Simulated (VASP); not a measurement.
A cell of Ti$_{3}$B (relaxed from the D03 structure, space group Fm-3m) near equilibrium:

```
Ti3B
1.0
    0.00000     2.96365     2.96365
    2.96365     0.00000     2.96365
    2.96365     2.96365     0.00000
B Ti
1 3
Cartesian
  0.00000   0.00000   0.00000
  2.96365   2.96365   2.96365
  1.48183   1.48183   1.48183
  4.44548   4.44548   4.44548
```

These are PBEsol GGA, VASP's PBE PAW potentials (set 64) (plane waves; VASP) values and carry that method's errors.

```csv
run,ΔE (meV/atom),σxx,σyy,σzz,"largest shear component, with its sign (GPa)",largest force (eV/Å)
as it is,0.0,0.07,0.07,0.07,0.00,0.000
after one change,5.5,4.49,4.49,5.08,0.00,0.000
```
Stress is in GPa, positive when the cell is compressed.

### Question
Which change was made?
(A) biaxial strain of -1.5 % in the xy plane
(B) biaxial strain of -4.0 % in the yz plane
(C) atom 4 (Ti) moved by 0.150 Å along z
(D) uniaxial strain of -1.5 % along z

### Answer
A, biaxial strain of -1.5 % in the xy plane

The structure was generated: Ti3B was put into the D03 type (Fm-3m), which need not be its known phase. Squeezing x and y raises the stress along z more than in the plane, so C12 exceeds C11 here: the cubic cell is held by symmetry and is unstable to a tetragonal distortion. The stresses alone could suggest D, but the energy rise fits the work of squeezing two axes, not one. The electron count is odd and the run is not spin-polarised, which forces a metal.
